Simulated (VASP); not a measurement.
All values below come from PBE GGA, VASP's PBE PAW potentials (set 64) (plane waves; VASP).

Input for VASP

### POSCAR
```
WSi2
1
   -1.6050000000     1.6050000000     3.9150000000
    1.6050000000    -1.6050000000     3.9150000000
    1.6050000000     1.6050000000    -3.9150000000
Si W
2 1
Direct
  0.6682920000   0.6836890000   0.0362950000
  0.3293890000   0.3065050000  -0.0588900000
  0.0023190000   0.0098070000   0.0225950000
```

**INCAR**
```
# general
SYSTEM   =  WSi2
PREC     =  Accurate
ENCUT    =  300
LREAL    =  .False.
LASPH    =  .True.

# electronic loop
EDIFF    =  1E-6
NELM     =  100
ALGO     =  Normal
LMAXMIX  =  6

# smearing
ISMEAR   =  1
SIGMA    =  0.1

# functional
GGA      =  PE

# ions
ISIF     =  2

# output
LWAVE    =  .False.
LCHARG   =  .False.
```

### KPOINTS
```
kpoints
0
G
  8 8 10
```

POTCAR, in this order: Si W_sv (PBE.64 set). Program: vasp_std.

At this cut-off the stress carries a Pulay error, which pulls relaxed volumes low. Unless said otherwise, spin-orbit coupling is left out, though it shifts the bands of the heavy elements here.

Q: What does the run give for the energy per atom (σ→0), pressure, largest force, band gap (on the k-mesh)?

A: 
- energy per atom (σ→0) = -8.132 eV/atom
- band gap (on the k-mesh) = none (metal, semimetal or under 0.01 eV)
- pressure = 9.24 GPa
- largest force = 3.250 eV/Å

### OSZICAR
```
...
DAV:   6    -0.245025931428E+02    0.73937E+00   -0.40339E+00 11862   0.152E+01    0.958E+00
DAV:   7    -0.244162263037E+02    0.86367E-01   -0.26343E-01 11211   0.311E+00    0.462E+00
DAV:   8    -0.243968005969E+02    0.19426E-01   -0.45197E-02 13010   0.182E+00    0.328E-01
DAV:   9    -0.243962115447E+02    0.58905E-03   -0.17474E-03 11127   0.342E-01    0.176E-01
DAV:  10    -0.243961347122E+02    0.76833E-04   -0.35749E-04 12618   0.167E-01    0.519E-02
DAV:  11    -0.243961332537E+02    0.14584E-05   -0.32360E-05 11624   0.469E-02    0.172E-02
DAV:  12    -0.243961338826E+02   -0.62893E-06   -0.20674E-06  8608   0.122E-02
   1 F= -.24396134E+02 E0= -.24396141E+02  d E =0.201219E-04
```

The structure is a typed WSi2 crystal. The cell was not relaxed at this level, atoms are displaced from their ideal sites.
